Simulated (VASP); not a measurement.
Method: PBEsol GGA, VASP's PBE PAW potentials (set 64) (plane waves; VASP). For the alloy's cell: Run with 520 eV cut-off, 10×10×3 Γ-centred mesh, tetrahedra with Blöchl corrections, potentials Ga_d N Al.

```json
[
 {"end member": "AlN (zinc blende)", "E (eV/atom)": "-7.8057", "V (Å³/atom)": "10.49", "gap (eV)": "3.18"},
 {"end member": "GaN (zinc blende)", "E (eV/atom)": "-6.5613", "V (Å³/atom)": "11.36", "gap (eV)": "1.73"}
]
```

An ordered cell with a fraction 0.25 of the second end member relaxes to

```cif
data_Al9Ga3N12
_chemical_formula_sum 'Ga3 N12 Al9'
_space_group_name_H-M_alt 'R3m :H'
_space_group_IT_number 160
_space_group_name_Hall 'R 3 -2"'
_cell_length_a 3.11639
_cell_length_b 3.11639
_cell_length_c 30.53047
_cell_angle_alpha 90.000
_cell_angle_beta 90.000
_cell_angle_gamma 120.000
loop_
_atom_site_label
_atom_site_type_symbol
_atom_site_symmetry_multiplicity
_atom_site_Wyckoff_symbol
_atom_site_fract_x
_atom_site_fract_y
_atom_site_fract_z
_atom_site_occupancy
Ga1 Ga 3 a 0.00000 0.00000 0.00010 1
N1 N 3 a 0.00000 0.00000 0.31091 1
N2 N 3 a 0.00000 0.00000 0.56216 1
N3 N 3 a 0.00000 0.00000 0.81288 1
N4 N 3 a 0.00000 0.00000 0.06410 1
Al1 Al 3 a 0.00000 0.00000 0.24913 1
Al2 Al 3 a 0.00000 0.00000 0.50000 1
Al3 Al 3 a 0.00000 0.00000 0.75072 1
```
(The calculation used a cell of 8 atoms; values per cell refer to that cell.)

Q: Estimate the mixing energy, the deviation from a linear volume and the gap.

A: Its energy is -7.4908 eV/atom, so the mixing energy is 4 meV/atom. The volume of 10.70 Å³/atom lies -0.0 % from the linear mean. The gap is 2.88 eV against a linear mean of 2.82 eV, formally a bowing parameter of -0.3 eV for this ordering. This isn't the bowing of a single band edge, since the gap is indirect (Γ to X) in AlN, direct at Γ in GaN and indirect in the ordered cell.
